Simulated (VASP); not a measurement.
YN in VASP 6.6.1, single-point calculation

INCAR

```
PREC = Accurate
NBANDS = 15
ISMEAR = -1
LCHARG = .FALSE.
ENCUT = 520
LWAVE = .FALSE.
IBRION = -1
NSW = 0
GGA = XX
NELM = 62
SIGMA = 0.02
LREAL = .FALSE.
EDIFF = 1E-7
ISIF = 2
LASPH = .TRUE.
```

KPOINTS

```
KPOINTS created by Atomic Simulation Environment
0
Gamma
8 8 8
0 0 0
```

POSCAR

```
Y  N
 1.0000000000000000
     0.0000000000000000    2.6205532645999998    2.6533068975999998
     2.6205532645999998    0.0000000000000000    2.6533068975999998
     2.6205532645999998    2.6205532645999998    0.0000000000000000
 Y   N
   1   1
Cartesian
  0.0000000000000000  0.0000000000000000  0.0000000000000000
  1.3102766322999999  1.3102766322999999  1.3266534487999999
```

The recommended PBE PAW datasets give the neutral cell 16 valence electrons.

Command

```
mpirun -np 1 vasp_std
```

Standard output (part)

```
POSCAR found type information on POSCAR Y N
 POSCAR found :  2 types and       2 ions
|     EEEEEEE  RRRRRR   RRRRRR   OOOOOOO  RRRRRR      ###     ###     ###     |
|     E        R     R  R     R  O     O  R     R     ###     ###     ###     |
|     E        R     R  R     R  O     O  R     R     ###     ###     ###     |
|     EEEEE    RRRRRR   RRRRRR   O     O  RRRRRR       #       #       #      |
|     E        R    R   R    R   O     O  R    R      ###     ###     ###     |
|     EEEEEEE  R     R  R     R  OOOOOOO  R     R     ###     ###     ###     |
|     Error: One of the selected functionals does not exist.                  |
|       ---->  I REFUSE TO CONTINUE WITH THIS SICK JOB ... BYE!!! <----       |
```

VASP stopped before the first electronic step.

Task: Why shouldn't this run be trusted?

Result: Unknown functional word. VASP stopped before the first electronic step.

Run time: the VASP run behind this (2 atoms in its input) lasted 0.8 s of wall time on one MPI rank of Intel Xeon Platinum 8488C. The host was shared, so the time is rough.
